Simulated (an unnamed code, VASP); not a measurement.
# TiTe2: VASP beside the unnamed code, part 2 of 2

One calculation is typed for both programs; each brings its own data sets. How far apart do they land? The cell is taken from a series of runs on this material, whose earlier steps may have relaxed, scaled, displaced or heated it; both programs get it as it stands.

VASP 6.6.1 and the unnamed code.

So far: Starting point; VASP: zone-centre phonons, PBE, pair 1.

### Step 3. The unnamed code: zone-centre phonons, PBE, pair 1

Level of this step: the unnamed code beside VASP: Kohn-Sham DFT, plane waves, PBE (unnamed code).

The unnamed code runs on its PAW soft_1 files.

The same cell, functional, mesh and smearing now go to the unnamed code, which takes its cutoff from its data sets.

File input.yaml:

```yaml
crystal:
  lattice:
    - [3.6789081462, 0.0, 0.0]
    - [-1.8394540731, 3.2510488906, 0.0]
    - [0.0, 0.0, 30.424]
  atoms:
    - { symbol: Ti, position: [0.0, 0.0, 0.328687878] }
    - { symbol: Te, position: [0.3317039988, 0.6634079976, 0.3865000725] }
    - { symbol: Te, position: [0.6682960012, 0.3365920024, 0.2708756835] }
  periodic: [true, true, false]
kpoints:
  mp_grid: { grid: [12, 12, 1] }
hamiltonian:
  xc: pbe
  pseudopotentials: { kind: paw, paw: { folder: soft_1 } }
scf:
  occupations: { method: methfessel_paxton, width: 0.2 }
output:
  eigenvalues: true
phonons:
  method: dfpt
```

Started as:

```console
dft run input.yaml --threads 8 --pin off --max-ram 16384MiB --backend cpu --events-out ev --progress --plain --runs-dir out
```

Numbers of over 12 decimals in the logs are rounded to 6 here.

The program printed:

```text
Warning: crystal.symmetry: narrowed to the stabiliser of the run's FFT grids — unitary ops 4 → 2. A phonons.method: dfpt run fills in the rows of the dynamical matrix that it does not solve by its symmetry operations, which is exact only for operations that map its FFT grids onto themselves: filled in by any other, the frequencies could depend on the order in which like atoms are typed, or, by more than the grids' own error, on where the crystal sits among the grids' points. Excluded: 2 operations. The run can therefore solve more perturbations, solve them on more k-points, or both, and cost more. [rest of the remark cut]
Engine: dft, x86_64-unknown-linux-gnu
Pseudopotentials: kind: paw
Pseudopotential: Ti, paw, valence charge 12, recommended cutoff 420 eV (normal), soft_1/Ti.paw
Pseudopotential: Te, paw, valence charge 16, recommended cutoff 420 eV (normal), soft_1/Te.paw
Functional definition: PBE
  parameter kappa = 0.804
  parameter beta = 0.066725
  exchange = pbe_x(kappa = kappa, mu = beta*pi^2/3)
  correlation = pbe_c(beta = beta)
Crystal: 3 atoms, lattice volume = 363.880 Å³
Basis set: ecut = 420 eV, 7153 PW (Γ), exchange–correlation on 50×50×432 points (8 copies of the dense FFT grid, shifted against one another)
Bands: 27, of which v1, the nominal top of the filled ones, is band 22 counted from 1 (21 counted from 0)
Symmetry: 4 space group operations
k-points: 43 of 144 (irreducible under 2 space group operations, time reversal used)
Non-local potential: Ti, projectors of the file, l = 0: 3, l = 1: 2, l = 2: 3, l = 3: 1
Non-local potential: Te, projectors of the file, l = 0: 2, l = 1: 2, l = 2: 2, l = 3: 1
PAW form: soft (Blöchl's): semilocal exchange-correlation on the pseudo side does not see the compensation charge
PAW one-centre angular grid: Ti, 590 points (default); XC on 64 Gauss nodes
PAW one-centre angular grid: Te, 590 points (default); XC on 64 Gauss nodes
Initial density: superposition of atomic densities (neutral atoms: chi_scale 0, normalization atom)
Initial wavefunctions: pseudopotential atomic-orbital guess
Functional: x = pbe(κ = 0.804, μ = 0.219515), c = pbe(β = 0.066725)
SCF iter   1: F=—  HF=-16462.172768 eV  |F-HF|=—  |Δ(HF+E_count)|=         —  Δρ=1.31e-2  dr2=1.65e0  ethr=3.10e-3  ⟨swp⟩=13.3  Hψ=7799  notcnv=0
preconditioner: auto → LDOS  [metal: Δε(μ)=0.038 eV  Ē_g=6.258 eV  σ=0.200 eV  W_gap=0.16  n_scr=18 (ndim 8)  ℏωp=7.8 eV  f_vac=0.742  D(μ)=1.13/eV (n_scr^D=6)  β→1.0]
SCF iter   2: F=—  HF=-16462.693746 eV  |F-HF|=—  |Δ(HF+E_count)|=   5.21e-1  S|Δr|=    0.00e0  Δρ=1.53e-2  dr2=5.87e0  ethr=3.10e-3  ⟨swp⟩=4.7  Hψ=3214  notcnv=0  recentre
SCF iter   3: F=—  HF=-16461.875207 eV  |F-HF|=—  |Δ(HF+E_count)|=   8.19e-1  S|Δr|=    0.00e0  Δρ=4.92e-3  dr2=2.53e-1  ethr=3.10e-3  ⟨swp⟩=5.1  Hψ=3404  notcnv=0
SCF iter   4: F=—  HF=-16461.846880 eV  |F-HF|=—  |Δ(HF+E_count)|=   2.83e-2  S|Δr|=    0.00e0  Δρ=1.85e-3  dr2=1.72e-2  ethr=5.75e-4  ⟨swp⟩=2.3  Hψ=1879  notcnv=0
SCF iter   5: F=—  HF=-16461.843666 eV  |F-HF|=—  |Δ(HF+E_count)|=   3.21e-3  S|Δr|=    0.00e0  Δρ=2.74e-4  dr2=2.51e-4  ethr=3.91e-5  ⟨swp⟩=3.5  Hψ=2166  notcnv=0
SCF iter   6: F=—  HF=-16461.843825 eV  |F-HF|=—  |Δ(HF+E_count)|=   1.59e-4  S|Δr|=    0.00e0  Δρ=6.18e-5  dr2=9.16e-6  ethr=5.71e-7  ⟨swp⟩=2.9  Hψ=2411  notcnv=0
SCF iter   7: F=—  HF=-16461.843843 eV  |F-HF|=—  |Δ(HF+E_count)|=   1.82e-5  S|Δr|=    0.00e0  Δρ=1.81e-5  dr2=1.67e-6  ethr=2.08e-8  ⟨swp⟩=3.3  Hψ=2629  notcnv=0
SCF iter   8: F=—  HF=-16461.843911 eV  |F-HF|=—  |Δ(HF+E_count)|=   6.75e-5  S|Δr|=    0.00e0  Δρ=3.76e-6  dr2=7.80e-8  ethr=3.80e-9  ⟨swp⟩=3.2  Hψ=2431  notcnv=0
SCF iter   9: F=—  HF=-16461.843911 eV  |F-HF|=—  |Δ(HF+E_count)|=   1.18e-7  S|Δr|=    0.00e0  Δρ=8.72e-7  dr2=3.19e-9  ethr=1.77e-10  ⟨swp⟩=3.1  Hψ=2425  notcnv=0
SCF iter  10: F=—  HF=-16461.843911 eV  |F-HF|=—  |Δ(HF+E_count)|=   5.26e-9  S|Δr|=    0.00e0  Δρ=2.26e-7  dr2=1.68e-10  ethr=7.24e-12  ⟨swp⟩=3.6  Hψ=2566  notcnv=0
SCF iter  11: F=—  HF=-16461.843911 eV  |F-HF|=—  |Δ(HF+E_count)|=   1.13e-9  S|Δr|=    0.00e0  Δρ=7.10e-8  dr2=1.96e-11  ethr=1.00e-12  ⟨swp⟩=3.7  Hψ=2531  notcnv=0
SCF iter  12: F=-16461.843911 eV  HF=-16461.843911 eV  |F-HF|=3.64e-12  |Δ(HF+E_count)|=  8.88e-10  S|Δr|=    0.00e0  Δρ=1.28e-8  dr2=4.93e-13  ethr=1.00e-12  ⟨swp⟩=13.8  Hψ=8234  notcnv=0
SCF 1 converged in 12 iterations: F = -16461.843911 eV  dr2 = 4.93e-13
  greatest PAW one-centre occupation: 0.999 electrons in one spin orbital (limit 2), on the Ti atom at site 0 (counted from 0), in its partial waves of l = 0
DFPT response loops at Γ: preconditioner auto → none (partly filled bands, converged f_vac=0.749); β = 0.50; Broyden in place of MSR1
SCF converged after 12 iterations
Stability not checked: this state was not tested for a lower state beside it, because cold or Methfessel-Paxton smearing, or corrected tetrahedra, fill the levels in a way that the test cannot read (fill_not_monotonic; see scf.lower_state_search)
Free energy (F): -16461.843911 eV
Harris-Foulkes:  -16461.843911 eV  (|F-HF|=3.64e-12)
Internal energy: -16461.848292 eV  (E = F + TS)
E sigma→0 (E₀):  -16461.845006 eV
Entropy (-TS):   0.004381 eV (1.460 meV/atom)
Fermi energy:    -4.791128 eV
--- Per-component energies (eV) ---
  E_band       = -1327.247880
  E_kinetic    = 623.786123
  E_local      = -88803.005578  (includes V_loc(G=0)·N_el)
  E_nonlocal   = 193.324255
  E_hartree    = 43987.303717
  E_xc         = -360.465665
  E_vxc        = -348.499050  (∫ρ·V_xc dr)
  E_paw        = -10385.696452  (= ΣΔE_a)
  E_vpaw       = -967.461248  (= ΣTr[D̂ρ^β])
  E_aug_tail   = 0.000105  (compensation charges beyond the density's cutoff)
  E_ewald      = 38282.905203
  E_smearing   = 0.004381  (= −TS)
  E_closure    = 0.000000  (closes the sum)
  Σ components = -16461.843911   (vs F -16461.843911, Δ=0.00e0)
--- Band table (eV; the first three rows and the last of 43) ---
  k-point 0: bands = [... 18 lower, -6.2507, -6.1242, -4.3767, -4.3343, -4.2985, -3.6336, -3.4592, -1.4157, ... 1 higher]
  k-point 1: bands = [... 18 lower, -6.1124, -5.9640, -4.8609, -4.4944, -4.3817, -3.6146, -3.3377, -1.8814, ... 1 higher]
  k-point 2: bands = [... 18 lower, -6.0976, -6.0481, -5.7689, -4.8331, -4.4780, -3.5443, -3.2205, -2.4910, ... 1 higher]
  k-point 42: bands = [... 18 lower, -7.4399, -7.0872, -7.0829, -6.4825, -3.8968, -3.7134, -3.2668, -2.8394, ... 1 higher]
--- Phonons (Γ-DFPT): 9 representative perturbations + reference, on 43 of 144 k-points (Σ response iterations 45) ---
  ASR residual: 3.456e-5 → 0.000e0 eV/Å²; symmetrization residual: 2.417e-5 eV/Å²
  The last average, over the group as it would stand without the narrowing to the FFT grids, took up to 9.920e-6 eV/Å² of the zone centre's force constants
  ASR residual per site (eV/Å²): 3.46e-5 1.43e-5 1.05e-5
  Γ frequencies (cm⁻¹): 0.00 0.00 0.00 91.90 92.07 135.35 160.61 165.96 267.71
  non-analytic LO–TO correction: not included (Born effective charges unavailable; polar crystals: no LO–TO splitting at Γ)
```

Elapsed: 27 s, on 8 threads of AMD EPYC 9B45 (Zen 5), shared host; peak memory 2 GiB.

In the SCF lines HF is the Harris–Foulkes energy and dr2 the Hartree energy of the density residual, in eV; the loop may stop once dr2 is under the threshold and the program's other checks hold. Hψ counts applications of the Hamiltonian.

### Step 4. Side by side

Known differences besides the potentials themselves: the unnamed code cuts the interaction across the vacuum, VASP repeats the sheet without a dipole correction; the data sets hold 44 valence electrons in the unnamed code (on its PAW soft_1 files) and 24 in VASP; the cutoff is 420 eV in the unnamed code and 500 eV in VASP. Total energies have different zeros and are not compared.

The two programs side by side:

| quantity | unnamed code | VASP | difference |
| --- | --- | --- | --- |
| optical mode 1 (cm⁻¹) | 91.9 | 91.8 | +0.08 % |
| optical mode 2 (cm⁻¹) | 92.1 | 92.2 | -0.12 % |
| optical mode 3 (cm⁻¹) | 135.3 | 135.3 | +0.00 % |
| optical mode 4 (cm⁻¹) | 160.6 | 161.9 | -0.82 % |
| optical mode 5 (cm⁻¹) | 166.0 | 166.9 | -0.56 % |
| optical mode 6 (cm⁻¹) | 267.7 | 268.0 | -0.12 % |

Modes are paired by rising frequency, not by their patterns, so a pair may set unlike modes beside each other; they are those without the splitting of longitudinal modes. Where the cell holds vacuum, a pressure given here is an average over it and none of the material.

### Step 5. VASP: zone-centre phonons, PBE, pair 2

Second derivatives magnify differences that forces hide, and they need a tight electronic threshold.

File INCAR:

```
SYSTEM = TiTe2
PREC = Accurate
ENCUT = 500
EDIFF = 1E-08
NELM = 120
ISMEAR = 1
SIGMA = 0.2
LREAL = .FALSE.
ALGO = Normal
GGA = PE
NBANDS = 18
LASPH = .TRUE.
LORBIT = 11
LWAVE = .FALSE.
LCHARG = .FALSE.
ISIF = 2
IBRION = 8
GGA_COMPAT = .FALSE.
NELMDL = -8
KPAR = 2
```

File POSCAR:

```
TiTe2
1.0
    3.7539879042      0.0000000000      0.0000000000
   -1.8769939521      3.1860279128      0.0000000000
    0.0000000000      0.0000000000     30.4240000000
Ti Te
1 2
Direct
    0.0000000000      0.0000000000      0.3286878780
    0.3350486068      0.6700972136      0.3865000539
    0.6649513932      0.3299027864      0.2708757021
```

File KPOINTS:

```
Automatic mesh
0
Gamma
12 12 1
0 0 0
```

Potentials, in the order of the species: Ti_sv and Te (PBE family, release 64).

Started as:

```console
mpirun -np 2 vasp_std
```

The program printed:

```text
[... set-up lines as in an earlier step ...]
 entering main loop
       N       E                     dE             d eps       ncg     rms          rms(c)
DAV:   1     0.149340969244E+03    0.14934E+03   -0.99801E+03  1900   0.939E+02
DAV:   2     0.151779486594E+01   -0.14782E+03   -0.14506E+03  2038   0.222E+02
DAV:   3    -0.172144504611E+02   -0.18732E+02   -0.18645E+02  2834   0.710E+01
DAV:   4    -0.183232280607E+02   -0.11088E+01   -0.11045E+01  2110   0.172E+01
[...]
DAV:  31    -0.161802287472E+02   -0.13085E-07    0.57331E-10  1062   0.695E-05    0.599E-05
DAV:  32    -0.161802287596E+02   -0.12446E-07    0.55429E-10  1086   0.530E-05    0.165E-05
DAV:  33    -0.161802287618E+02   -0.21573E-08    0.65676E-10   970   0.286E-05
   1 F= -.16180229E+02 E0= -.16181598E+02  d E =0.410705E-02
 Linear response reoptimize wavefunctions to high precision
DAV:   1    -0.161802287636E+02   -0.18745E-08    0.66745E-10  1138   0.182E-05
DAV:   2    -0.161802287636E+02    0.36380E-11    0.67385E-10   998   0.790E-06
 Linear response DOF=           6
 Linear response progress:
[...]
RMM:  15    -0.406438962784E-01   -0.10794E-07    0.64047E-08  4177   0.773E-05    0.219E-06
RMM:  16    -0.406438960520E-01    0.22644E-09   -0.11834E-07  4204   0.535E-05    0.191E-06
RMM:  17    -0.406439060166E-01   -0.99646E-08   -0.11492E-08  4002   0.426E-05    0.178E-06
 first order change of Fermi-energy  -0.88892E-02
 force on displaced ion       2 direction 2 :  -0.000  -2.963  -0.148
 Linear response progress:
  Degree of freedom:   6/  6
       N       E                     dE             d eps       ncg     rms          rms(c)
RMM:   1    -0.830482171743E-01   -0.83048E-01    0.36351E-02  3671   0.126E+00
RMM:   2    -0.814110045226E-01    0.16372E-02   -0.48862E-03  3334   0.364E-01    0.120E-01
RMM:   3    -0.816088514337E-01   -0.19785E-03   -0.96989E-04  3075   0.212E-01    0.115E-01
RMM:   4    -0.815390248036E-01    0.69827E-04   -0.43817E-04  3075   0.162E-01    0.557E-02
[...]
RMM:  19    -0.816159336206E-01   -0.11698E-08   -0.10038E-07  3746   0.580E-05    0.518E-06
RMM:  20    -0.816159335727E-01    0.47921E-10   -0.22621E-07  3784   0.474E-05    0.240E-06
RMM:  21    -0.816159381224E-01   -0.45497E-08   -0.85964E-08  3701   0.427E-05    0.143E-06
 first order change of Fermi-energy   0.37460E+00
 force on displaced ion       2 direction 3 :  -0.000  -0.139  -6.949
 Linear response finished
```

Parts of OUTCAR (step 5):

```text
  Total        0.1694941      0.6803973      0.0199867      0.0000000      0.0007702      0.0000000
  in kB        0.7462879      2.9958109      0.0880021      0.0000000      0.0033912      0.0000000
  external PRESSURE =       1.2767003 kB  Pullay stress =       0.0000000 kB

 POSITION                                       TOTAL-FORCE (eV/Angst)
 -----------------------------------------------------------------------------------
      0.00000      0.00000     10.00000         0.000000      0.000000      0.000000
      0.00000      2.13495     11.75888        -0.000000      0.000266      0.009138
      1.87699      1.05108      8.24112         0.000000     -0.000266     -0.009138
 -----------------------------------------------------------------------------------
    total drift:                               -0.000000      0.000000     -0.000019

[... 1 part as in an earlier step ...]

[... 1 further part left out ...]
```

### Step 6. The unnamed code: zone-centre phonons, PBE, pair 2

The same cell, functional, mesh and smearing now go to the unnamed code, which takes its cutoff from its data sets.

The cell is taken from a series of runs on this material, whose earlier steps may have relaxed, scaled, displaced or heated it; both programs get it as it stands.

input.yaml, the sections that differ from step 3:

```yaml
crystal:
  lattice:
    - [3.7539879042, 0.0, 0.0]
    - [-1.8769939521, 3.1860279128, 0.0]
    - [0.0, 0.0, 30.424]
  atoms:
    - { symbol: Ti, position: [0.0, 0.0, 0.328687878] }
    - { symbol: Te, position: [0.3350486068, 0.6700972136, 0.3865000539] }
    - { symbol: Te, position: [0.6649513932, 0.3299027864, 0.2708757021] }
  periodic: [true, true, false]
# kpoints, hamiltonian, scf, output, phonons: as in step 3
```

Started as:

```console
dft run input.yaml --threads 8 --pin off --max-ram 16384MiB --backend cpu --events-out ev --progress --plain --runs-dir out
```

The program printed:

```text
[...]
Crystal: 3 atoms, lattice volume = 363.880 Å³
Basis set: ecut = 420 eV, 7145 PW (Γ), exchange–correlation on 54×54×432 points (8 copies of the dense FFT grid, shifted against one another)
Bands: 27, of which v1, the nominal top of the filled ones, is band 22 counted from 1 (21 counted from 0)
Symmetry: 4 space group operations
[...]
k-point 2: bands = [... 18 lower, -6.2376, -5.9316, -5.6899, -5.0046, -4.4169, -3.5547, -3.3280, -2.4276, ... 1 higher]
  k-point 42: bands = [... 18 lower, -7.4969, -7.1491, -7.0796, -6.4647, -3.8559, -3.6814, -3.3873, -2.7957, ... 1 higher]
[...]
ASR residual: 2.937e-5 → 0.000e0 eV/Å²; symmetrization residual: 2.064e-5 eV/Å²
[...]
ASR residual per site (eV/Å²): 2.94e-5 2.21e-5 1.68e-5
  Γ frequencies (cm⁻¹): 0.00 0.00 0.00 91.87 92.06 135.27 160.59 165.91 267.70
[...]
[key lines of the parts left out:]
SCF converged after 12 iterations
Free energy (F): -16461.843851 eV
Fermi energy:    -4.791343 eV
```

Wall time 25 s (8 threads of AMD EPYC 9B45 (Zen 5), shared host); peak memory 2 GiB.

### Step 7. Differences

What differs besides the data sets and the points named for the pairs above, as far as they apply: the data sets hold 44 valence electrons in the unnamed code (on its PAW soft_1 files) and 24 in VASP. Total energies have different zeros and are not compared.

Compared:

| quantity | unnamed code | VASP | difference |
| --- | --- | --- | --- |
| optical mode 1 (cm⁻¹) | 91.9 | 92.0 | -0.15 % |
| optical mode 2 (cm⁻¹) | 92.1 | 92.0 | +0.02 % |
| optical mode 3 (cm⁻¹) | 135.3 | 135.3 | +0.01 % |
| optical mode 4 (cm⁻¹) | 160.6 | 162.0 | -0.85 % |
| optical mode 5 (cm⁻¹) | 165.9 | 166.7 | -0.46 % |
| optical mode 6 (cm⁻¹) | 267.7 | 268.1 | -0.14 % |

Modes are paired by rising frequency, not by their patterns, so a pair may set unlike modes beside each other; they are those without the splitting of longitudinal modes. Where the cell holds vacuum, a pressure given here is an average over it and none of the material.

### Step 8. Summary of results

* r.m.s. difference of the optical zone-centre modes, each program's sorted by frequency (zone-centre phonons, PBE, pair 1): 0.68 cm⁻¹
* difference in optical mode 4 (zone-centre phonons, PBE, pair 1): -0.8 %
* r.m.s. difference of the optical zone-centre modes, each program's sorted by frequency (zone-centre phonons, PBE, pair 2): 0.66 cm⁻¹
* difference in optical mode 4 (zone-centre phonons, PBE, pair 2): -0.8 %

What this shows: The r.m.s. difference of the optical zone-centre modes, each program's sorted by frequency is 0.68 cm⁻¹ (zone-centre phonons, PBE, pair 1). The data sets hold unlike numbers of valence electrons (44 in the unnamed code and 24 in VASP), so part of the differences may come from the potentials. Among the rows given in per cent, the largest difference of the zone-centre phonons, PBE, pair 1 pair is in optical mode 4, -0.8 %. Among the rows given in per cent, the largest difference of the zone-centre phonons, PBE, pair 2 pair is in optical mode 4, -0.8 %. How closely two codes agree says nothing of how well the functional describes the real material.

[Lines on the potential files, build, host, timing and source positions are cut from VASP's logs without a mark.]

[Logs are printed without paths, hosts, clocks, repeated set-up lines and the standing remarks that a program may print on its own settings, such as how far it seeks lower states.]

[Hosts, paths, dates, database ids (printed as entryN), source tags and the programs' standing remarks are cut or masked in the printed files.]

[VASP runs that did not converge can be left out without a line of their own.]
